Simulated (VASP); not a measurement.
Method: PBE GGA, VASP's PBE PAW potentials (set 64) (plane waves; VASP).

The input files of a VASP run:

**INCAR**
```
! general
SYSTEM   =  Si on Al
PREC     =  Normal
ENCUT    =  350
LREAL    =  Auto
LASPH    =  T
SYMPREC  =  1E-4

! electronic loop
EDIFF    =  1E-5
NELM     =  100
NELMIN   =  4
ALGO     =  Normal

! smearing
ISMEAR   =  1
SIGMA    =  0.1

! functional
GGA      =  PE

! ions
IBRION   =  2
NSW      =  120
ISIF     =  2
EDIFFG   =  -0.03

! output
LWAVE    =  T
LCHARG   =  F

! other
LDIPOL   =  T
IDIPOL   =  3
DIPOL    =  0.5 0.5 0.5
```

POSCAR:
```
Si on Al
1
    7.6805940000     0.0000000000     0.0000000000
   -3.8402970000     6.6515890000     0.0000000000
    0.0000000000     0.0000000000    31.2698820000
Al Si
28 24
Direct
  0.0000000000   0.0000000000   0.2357904958
  0.2358446818   0.0462067350   0.3124702346
  0.1904176519   0.2382013976   0.3848994228
  0.0000000000   0.0000000000   0.4603861586
  0.1412510472   0.4288491427   0.2373391771
  0.3811597815   0.4754425082   0.3129225658
  0.3333330000   0.6666670000   0.3846180685
  0.1362385185   0.4253787787   0.4593338476
  0.2875980956   0.8587489528   0.2373391771
  0.5245574918   0.9057172732   0.3129225658
  0.4762481228   0.0941076214   0.3850085661
  0.2891402602   0.8637614815   0.4593338476
  0.4300850768   0.2888232528   0.2374136182
  0.6666670000   0.3333330000   0.3127442805
  0.6178594986   0.5237518772   0.3850085661
  0.4313179857   0.2878018222   0.4603969228
  0.5711508573   0.7124019044   0.2373391771
  0.8103620533   0.7641553182   0.3124702346
  0.7617986024   0.9522162543   0.3848994228
  0.5746212213   0.7108597398   0.4593338476
  0.7111767472   0.1412618240   0.2374136182
  0.9537932650   0.1896379467   0.3124702346
  0.9058923786   0.3821405014   0.3850085661
  0.7121981778   0.1435161636   0.4603969228
  0.8587381760   0.5699149232   0.2374136182
  0.0942827268   0.6188402185   0.3129225658
  0.0477837457   0.8095823481   0.3848994228
  0.8564838364   0.5686820143   0.4603969228
  0.3367993404   0.1711676056   0.5635869185
  0.0000000000   0.0000000000   0.5398343370
  0.1669408982   0.3351958418   0.6639405832
  0.3366337196   0.1688070812   0.6399672410
  0.0000000000   0.0000000000   0.7776140273
  0.1557034272   0.3125964692   0.7413462259
  0.3333330000   0.6666670000   0.5611847228
  0.9990281198   0.4950762518   0.5335369997
  0.1682559436   0.8330591018   0.6639405832
  0.3333330000   0.6666670000   0.6375932543
  0.0089765255   0.5048391240   0.7577189659
  0.1568940420   0.8442965728   0.7413462259
  0.8288323944   0.1656327348   0.5635869185
  0.4960481319   0.0009718802   0.5335369997
  0.6666670000   0.3333330000   0.6675091515
  0.8311929188   0.1678276384   0.6399672410
  0.4958625985   0.9910234745   0.7577189659
  0.6666670000   0.3333330000   0.7456716362
  0.8343672652   0.6632006596   0.5635869185
  0.5049237482   0.5039518681   0.5335369997
  0.6648041582   0.8317440564   0.6639405832
  0.8321723616   0.6633662804   0.6399672410
  0.4951608760   0.5041374015   0.7577189659
  0.6874035308   0.8431059580   0.7413462259
```

KPOINTS:
```
Automatic mesh
0
Gamma
4 4 1
0 0 0
```

POTCAR, in this order: Al Si (PBE.64 set). Program: vasp_std.

Problem. What will the output report for the number of irreducible k-points (NKPTS), largest plane-wave count, number of space-group operations, FFT grid (NGX, NGY, NGZ)?

Solution. 
```yaml
number of irreducible k-points (NKPTS): 4
largest_plane_wave_count: 23776
number_of_space_group_operations: 3
FFT grid (NGX, NGY, NGZ): 36 × 36 × 144
```

The cell is a stack of two materials on one in-plane lattice.
